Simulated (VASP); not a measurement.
Here is the system:

```
CELL_PARAMETERS angstrom
      0.00000     2.98350     2.98350
      2.98350     0.00000     2.98350
      2.98350     2.98350     0.00000
ATOMIC_POSITIONS crystal
  Hg 0.00000 0.00000 0.00000
  S  0.25000 0.25000 0.25000
```

Method: PBE GGA, VASP's PBE PAW potentials (set 64) (plane waves; VASP 6.6.1). Run with PREC = Low, 400 eV cut-off, 7×7×7 Γ-centred mesh, Gaussian smearing of 0.050 eV, potentials Hg S.

Question: Give the stress tensor in GPa (positive for a compressed cell).

Answer: 
```
1.03  0.00  0.00
0.00  1.03  0.00
0.00  0.00  1.03
```
The pressure is its mean diagonal, 1.03 GPa.

The compound is HgS in the zinc blende structure, metacinnabar; cinnabar is the stable form. The cell was not relaxed at this level. The run is one of a series of settings (PREC = Low against the base run), some of them coarse on purpose.
